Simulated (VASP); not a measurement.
Here is the system:

```
CELL_PARAMETERS angstrom
      0.00000     2.12345     2.12345
      2.12345     0.00000     2.12345
      2.12345     2.12345     0.00000
ATOMIC_POSITIONS crystal
  Mg 0.00000 0.00000 0.00000
  O  0.50000 0.50000 0.50000
```

These are PBE GGA, VASP's PBE PAW potentials (set 64) (plane waves; VASP) values and carry that method's errors. Settings: 600 eV cut-off, 10×10×10 Γ-centred mesh, Gaussian smearing of 0.050 eV, potentials Mg O.

Each row applies one change to this cell, which was relaxed at other settings and keeps the small stress of the first row; at a fixed cut-off the stress holds a Pulay part, so it need not integrate to ΔE exactly. Stress is in GPa, positive when the cell is compressed; gaps are those on the k-mesh, and 0.00 means metallic.

```
change                                    ΔE (meV/atom)         σxx         σyy         σzz  largest shear component, with its sign (GPa)    gap (eV)
----------------------------------------  -------------  ----------  ----------  ----------  --------------------------------------------  ----------
none                                                0.0       -0.24       -0.24       -0.24                                          0.00        4.49
shear strain γ_yz = -0.5 %                          0.1       -0.24       -0.24       -0.24                                          0.72        4.47
shear strain γ_yz = -1.0 %                          0.4       -0.25       -0.23       -0.23                                          1.43        4.45
isotropic strain of -1.5 %                   (withheld)  (withheld)  (withheld)  (withheld)                                    (withheld)  (withheld)
biaxial strain of -3.0 % in the yz plane     (withheld)  (withheld)  (withheld)  (withheld)                                    (withheld)  (withheld)
shear strain γ_xy = -2.0 %                          1.7       -0.19       -0.19       -0.27                                          2.87        4.41
```

Task: Some entries are withheld; supply them.

Result: 
- isotropic strain of -1.5 %, ΔE (meV/atom): 10.0
- isotropic strain of -1.5 %, σxx: 7.32
- isotropic strain of -1.5 %, σyy: 7.32
- isotropic strain of -1.5 %, σzz: 7.32
- isotropic strain of -1.5 %, largest shear component, with its sign (GPa): 0.00
- isotropic strain of -1.5 %, gap (eV): 4.93
- biaxial strain of -3.0 % in the yz plane, ΔE (meV/atom): 22.5
- biaxial strain of -3.0 % in the yz plane, σxx: 5.57
- biaxial strain of -3.0 % in the yz plane, σyy: 13.10
- biaxial strain of -3.0 % in the yz plane, σzz: 13.10
- biaxial strain of -3.0 % in the yz plane, largest shear component, with its sign (GPa): 0.00
- biaxial strain of -3.0 % in the yz plane, gap (eV): 5.04

Failed runs are left out, and for metals the shear rows, which the mesh's noise covers.

The compound is MgO in the rock salt structure.
